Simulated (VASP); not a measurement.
Consider the following.

```xyz
6
Lattice="2.7554 0.0000 0.0000 -1.3777 2.3863 0.0000 0.0000 0.0000 28.0998" Properties=species:S:1:pos:R:3 pbc="T T T"
Os     1.3777     0.7954    10.7937
Os     0.0000     1.5908     8.6229
Os     1.3777     0.7954    15.1353
Os     0.0000     1.5908    12.9645
Os     1.3777     0.7954    19.4769
Os     0.0000     1.5908    17.3061
```

Computed with PBE GGA, VASP's PBE PAW potentials (set 64) (plane waves; VASP). Settings: PREC = Normal, EDIFF = 1E-5, 400 eV cut-off, 11×11×1 Γ-centred mesh, first-order Methfessel-Paxton smearing of 0.10 eV, potentials Os.

Q: The ions are relaxed. Predict the relaxed structure.

A: 
```xyz
6
Lattice="2.7554 0.0000 0.0000 -1.3777 2.3863 0.0000 0.0000 0.0000 28.0998" Properties=species:S:1:pos:R:3 pbc="T T T"
Os     1.3777     0.7954    10.7770
Os     0.0000     1.5908     8.6865
Os     1.3777     0.7954    15.1534
Os     0.0000     1.5908    12.9464
Os     1.3777     0.7954    19.4133
Os     0.0000     1.5908    17.3228
```

Q: How much energy does the relaxation gain?

A: The energy (σ→0) changes by -14.4 meV/atom, in 10 ionic steps.

The cell is a thin slab with vacuum, built from Os (hcp): (001) face. VASP warned that the highest band is occupied, so more bands are needed.
